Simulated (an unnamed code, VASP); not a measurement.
# CrTe2 (CdI2 prototype): VASP beside the unnamed code, part 2 of 2

One calculation is typed for both programs; each brings its own data sets. How far apart do they land? The cell is invented: As first built, before any earlier steps moved the atoms or strained the cell (in the runner's words): CdI2 prototype, lattice guessed from radii. It may not be a known or stable phase. The cell is taken from a series of runs on this material, whose earlier steps may have relaxed, scaled, displaced or heated it; both programs get it as it stands.

VASP 6.6.1 and the unnamed code.

So far: The starting structure; the unnamed code: single point, HSE06.

**3. VASP: single point, HSE06**

Level of this step: HSE06, spin-polarised from an antiferromagnetic start; plane waves and PAW (Cr_pv, Te); invented cell (VASP).

The same cell, functional, mesh and smearing now go to VASP, with its own data sets.

Lines of VASP's logs that name or quote its potential files are left out.

The run reads the wave functions of an earlier VASP run, which isn't shown here.

The input, INCAR:

```
SYSTEM = CrTe2
PREC = Accurate
ENCUT = 400
EDIFF = 1E-06
NELM = 100
ISMEAR = -1
SIGMA = 0.05
LREAL = .FALSE.
ALGO = Normal
LHFCALC = .TRUE.
AEXX = 0.25
GGA = PE
HFSCREEN = 0.208
LASPH = .TRUE.
NBANDS = 33
ISPIN = 2
MAGMOM = 3.17 -3.17 0.06 -0.06 -0.06 0.06
LMAXMIX = 4
PRECFOCK = Fast
LORBIT = 11
LWAVE = .FALSE.
LCHARG = .FALSE.
KPAR = 4
NCORE = 4
ISIF = 2
```

The input, POSCAR:

```
CrTe2
1.0
   -3.8641465120     -0.0000283730      0.0000000000
    0.0000000000      0.0000000000     -5.8741846460
    0.0000491440     -6.6928980870      0.0000000000
Cr Te
2 4
Direct
    0.5000000000      0.0000000000      0.5000000000
    0.0000000000      0.0000000000      0.0000000000
    0.5000000010      0.7369119850      0.1666666660
    0.0000000000      0.7369119850      0.6666666660
    0.0000000000      0.2630880150      0.3333333340
    0.4999999990      0.2630880150      0.8333333340
```

The input, KPOINTS:

```
Automatic mesh
0
Gamma
5 3 3
0 0 0
```

Potentials, in the order of the species: Cr_pv and Te (PBE family, release 64).

Started as:

```sh
> mpirun -np 16 vasp_std
```

Numbers of over 12 decimals in the logs are rounded to 6 here.

The log of the run:

```text
[banner, memory and clock lines left out]
running   16 mpi-ranks, on    1 nodes
 distrk:  each k-point on    4 cores,    4 groups
 distr:  one band on    4 cores,    1 groups

 POSCAR found type information on POSCAR CrTe
 POSCAR found :  2 types and       6 ions
 LDA part: xc-table for (Slater+PW92), standard interpolation
 found WAVECAR, reading the header
 POSCAR, INCAR and KPOINTS ok, starting setup
 FFT: planning ... GRIDC
 FFT: planning ... GRID_SOFT
 FFT: planning ... GRID
 reading WAVECAR
 the WAVECAR file was read successfully
 initial charge from wavefunction
 entering main loop
       N       E                     dE             d eps       ncg     rms          rms(c)
DAV:   1    -0.429991247390E+02   -0.42999E+02   -0.48122E+00  2600   0.155E+01    0.210E+01
DAV:   2    -0.431946280238E+02   -0.19550E+00   -0.74049E-01  2258   0.808E+00    0.130E+01
DAV:   3    -0.432211596322E+02   -0.26532E-01   -0.17935E-01  2276   0.443E+00    0.817E+00
DAV:   4    -0.432313388805E+02   -0.10179E-01   -0.16677E-02  2258   0.900E-01    0.494E+00
DAV:   5    -0.432337148244E+02   -0.23759E-02   -0.54820E-03  2716   0.657E-01    0.294E+00
DAV:   6    -0.432343717055E+02   -0.65688E-03   -0.50257E-03  2282   0.809E-01    0.178E+00
DAV:   7    -0.432348876214E+02   -0.51592E-03   -0.10184E-03  2250   0.172E-01    0.106E+00
DAV:   8    -0.432350655737E+02   -0.17795E-03   -0.25514E-04  2716   0.113E-01    0.628E-01
DAV:   9    -0.432351340610E+02   -0.68487E-04   -0.22078E-04  2341   0.157E-01    0.390E-01
DAV:  10    -0.432351681294E+02   -0.34068E-04   -0.64107E-05  2428   0.412E-02    0.233E-01
DAV:  11    -0.432351809323E+02   -0.12803E-04   -0.15316E-05  2732   0.250E-02    0.140E-01
DAV:  12    -0.432351853378E+02   -0.44055E-05   -0.94929E-06  2512   0.289E-02    0.855E-02
DAV:  13    -0.432351874893E+02   -0.21515E-05   -0.29641E-06  1972   0.929E-03    0.519E-02
DAV:  14    -0.432351882643E+02   -0.77501E-06   -0.64666E-07  1178   0.583E-03
   1 F= -.43235188E+02 E0= -.43218285E+02  d E =-.338070E-01  mag=    -0.0000
```

From OUTCAR (step 3):

```text
ion  position               nearest neighbor table
   1  0.500  0.000  0.500-   4 2.71   5 2.71   4 2.71   5 2.71   3 2.71   6 2.71
   2  0.000  0.000  0.000-   3 2.71   6 2.71   3 2.71   6 2.71   4 2.71   5 2.71
   3  0.500  0.737  0.167-   2 2.71   2 2.71   1 2.71   6 3.57   5 3.57   5 3.57
   4  0.000  0.737  0.667-   1 2.71   1 2.71   2 2.71   5 3.57   6 3.57   6 3.57
   5  0.000  0.263  0.333-   1 2.71   1 2.71   2 2.71   4 3.57   3 3.57   3 3.57
   6  0.500  0.263  0.833-   2 2.71   2 2.71   1 2.71   3 3.57   4 3.57   4 3.57

  LATTYP: Found a simple orthorhombic cell.
 ALAT       =     3.8641465121
 B/A-ratio  =     1.5201764808
 C/A-ratio  =     1.7320508077

 Subroutine GETGRP returns: Found  4 space group operations
 (whereof  4 operations were pure point group operations)

The static configuration has the point symmetry C_2h.

 Found     15 irreducible k-points:

   k-points           NKPTS =     15   k-points in BZ     NKDIM =     45   number of bands    NBANDS=     33

   dimension x,y,z NGX =    28 NGY =   40 NGZ =   48
   dimension x,y,z NGXF=    56 NGYF=   80 NGZF=   96

   ENCUT  =  400.0 eV  29.40 Ry    5.42 a.u.   6.30  9.58 10.91*2*pi/ulx,y,z

   NELECT =      48.0000    total number of electrons

 k-points in reciprocal lattice and weights: Automatic mesh
   0.00000000  0.00000000  0.00000000       0.022
   0.20000000  0.00000000  0.00000000       0.044
   0.40000000  0.00000000  0.00000000       0.044
   0.00000000  0.33333333  0.00000000       0.044
   0.20000000  0.33333333  0.00000000       0.089
   0.40000000  0.33333333  0.00000000       0.089
   0.00000000  0.00000000  0.33333333       0.044
   0.20000000  0.00000000  0.33333333       0.089
   0.40000000  0.00000000  0.33333333       0.089
[...]
0.40000000  0.33333333  0.33333333       0.089
  -0.40000000  0.33333333 -0.33333333       0.089

  exchange ACFDT corr.  =         0.00000000  see jH, gK, PRB 81, 115126

 average (electrostatic) potential at core
       1 -63.1726       2 -63.1726       3 -83.5912       4 -83.5912       5 -83.5912
       6 -83.5912

 E-fermi :   6.4057

 spin component 1
 k-point     1 :       0.0000    0.0000    0.0000
  band No.  band energies     occupation
    ...
     18       3.9270      1.00000
     19       4.5203      1.00000
     20       4.5989      1.00000
     21       4.8632      1.00000
     22       5.4884      1.00000
     23       7.5847      0.00000
     24       7.6115      0.00000
     25       8.4989      0.00000
     26       8.6193      0.00000
     27       8.8551      0.00000
    ...

 k-point     2 :       0.2000    0.0000    0.0000
  band No.  band energies     occupation
    ...
     20       4.4900      1.00000
     21       4.6964      1.00000
     22       4.9947      1.00000
     23       5.7829      1.00000
     24       6.1892      0.98702
     25       7.7672      0.00000
     26       8.4686      0.00000
     27       8.7008      0.00000
     28      10.0108      0.00000
     29      10.2667      0.00000
    ...

 k-point     3 :       0.4000    0.0000    0.0000
  band No.  band energies     occupation
    ...
     20       4.1806      1.00000
     21       4.2584      1.00000
     22       4.5470      1.00000
     23       4.6502      1.00000
     24       4.9908      1.00000
     25       6.5911      0.02393
     26       7.9043      0.00000
     27       8.5503      0.00000
     28       9.8218      0.00000
     29      10.2277      0.00000
    ...

 k-point     4 :       0.0000    0.3333    0.0000
  band No.  band energies     occupation
    ...
     19       4.8985      1.00000
     20       5.0448      1.00000
     21       5.5029      1.00000
     22       5.8216      0.99999
     23       6.3176      0.85344
     24       7.1558      0.00000
     25       7.1615      0.00000
     26       8.7711      0.00000
     27       9.1155      0.00000
     28       9.3995      0.00000
    ...

 k-point     5 :       0.2000    0.3333    0.0000
  band No.  band energies     occupation
    ...
     19       4.2490      1.00000
     20       4.4582      1.00000
     21       4.9945      1.00000
     22       5.3013      1.00000
     23       5.5885      1.00000
     24       6.4576      0.26157
     25       6.8790      0.00008
     26       8.5069      0.00000
     27       8.9556      0.00000
     28      10.2208      0.00000
    ...

 k-point     6 :       0.4000    0.3333    0.0000
  band No.  band energies     occupation
    ...
     21       4.7534      1.00000
     22       4.8019      1.00000
     23       4.9239      1.00000
     24       5.4485      1.00000
     25       6.0169      0.99958
     26       8.5958      0.00000
     27       9.0019      0.00000
     28      10.0810      0.00000
     29      10.3805      0.00000
     30      10.5559      0.00000
    ...

  Total        0.3627534      0.4688636     -0.0924431     -0.0000008      0.0954902     -0.0000007
  in kB        3.8256633      4.9447197     -0.9749212     -0.0000082      1.0070564     -0.0000074
  external PRESSURE =       2.5984873 kB  Pullay stress =       0.0000000 kB

  energy-cutoff  :      400.00
  volume of cell :      151.92
      direct lattice vectors                 reciprocal lattice vectors
    -3.864146512 -0.000028373  0.000000000    -0.258789359 -0.000001900  0.000000000
     0.000000000  0.000000000 -5.874184646     0.000000000  0.000000000 -0.170236392
     0.000049144 -6.692898087  0.000000000     0.000001097 -0.149412106  0.000000000

 POSITION                                       TOTAL-FORCE (eV/Angst)
 -----------------------------------------------------------------------------------
     -1.93205     -3.34646      0.00000         0.000000     -0.000000      0.000000
      0.00000      0.00000      0.00000         0.000000     -0.000000      0.000000
     -1.93207     -1.11550     -4.32876         0.000000     -0.015694     -0.130589
      0.00003     -4.46193     -4.32876         0.000000     -0.015694     -0.130589
      0.00002     -2.23097     -1.54543        -0.000000      0.015694      0.130589
     -1.93203     -5.57743     -1.54543        -0.000000      0.015694      0.130589
 -----------------------------------------------------------------------------------
    total drift:                               -0.000000      0.000000     -0.000000

  FREE ENERGIE OF THE ION-ELECTRON SYSTEM (eV)
  ---------------------------------------------------
  free  energy   TOTEN  =       -43.2351882643 eV

  energy  without entropy=      -43.2013812701  energy(sigma->0) =      -43.21828477

 total charge
# of ion       s       p       d       tot
------------------------------------------
    1        0.296   6.239   4.102  10.637
    2        0.296   6.239   4.102  10.637
    3        1.350   2.091   0.039   3.481
    4        1.350   2.091   0.039   3.481
    5        1.350   2.091   0.039   3.481
    6        1.350   2.091   0.039   3.481
--------------------------------------------------
tot          5.992  20.843   8.362  35.196

 magnetization (x)
# of ion       s       p       d       tot
------------------------------------------
    1        0.035   0.037   3.163   3.235
    2       -0.035  -0.037  -3.163  -3.235
    3        0.001   0.075  -0.004   0.073
    4       -0.001  -0.075   0.004  -0.073
    5       -0.001  -0.075   0.004  -0.073
    6        0.001   0.075  -0.004   0.073
--------------------------------------------------
tot          0.000   0.000   0.000   0.000

[... 1 further part left out ...]
```

The magnetic state follows from one typed start and may not be the lowest.

**4. Differences**

Known differences besides the potentials themselves: exact exchange at q = 0 is treated differently, which shows on coarse meshes; VASP keeps PBE cores, the unnamed code makes them for the functional; the data sets hold 92 valence electrons in the unnamed code (on its default PAW (the set named soft_2) files) and 48 in VASP; the cutoff is 420 eV in the unnamed code and 400 eV in VASP; VASP takes a coarser grid for exact exchange (PRECFOCK = Fast); site moments are counted in spheres of each program's own size. Total energies have different zeros and are not compared.

Both answers:

```csv
quantity,unnamed code,VASP,difference
moment on Cr1 (μB),3.17,3.23,-0.07
moment on Cr2 (μB),-3.17,-3.23,+0.07
moment on Te3 (μB),0.06,0.07,-0.01
moment on Te4 (μB),-0.06,-0.07,+0.01
moment on Te5 (μB),-0.06,-0.07,+0.01
moment on Te6 (μB),0.06,0.07,-0.01
```

**5. Summary of results**

```yaml
difference_in_moment_on_cr1_single_point_hse06: -0.067 μB
```

What this shows: The difference in moment on Cr1 is -0.067 μB (single point, HSE06). The data sets hold unlike numbers of valence electrons (92 in the unnamed code and 48 in VASP), so part of the differences may come from the potentials. Such differences can come from data sets, numerical settings and the points named under the comparisons, not from the functional's error against experiment.

[Lines on the potential files, build, host, timing and source positions are cut from VASP's logs without a mark.]

[Logs are printed without paths, hosts, clocks, repeated set-up lines and the standing remarks that a program may print on its own settings, such as how far it seeks lower states.]

[Hosts, paths, dates, database ids (printed as entryN), source tags and the programs' standing remarks are cut or masked in the printed files.]

[VASP runs that did not converge can be left out without a line of their own.]
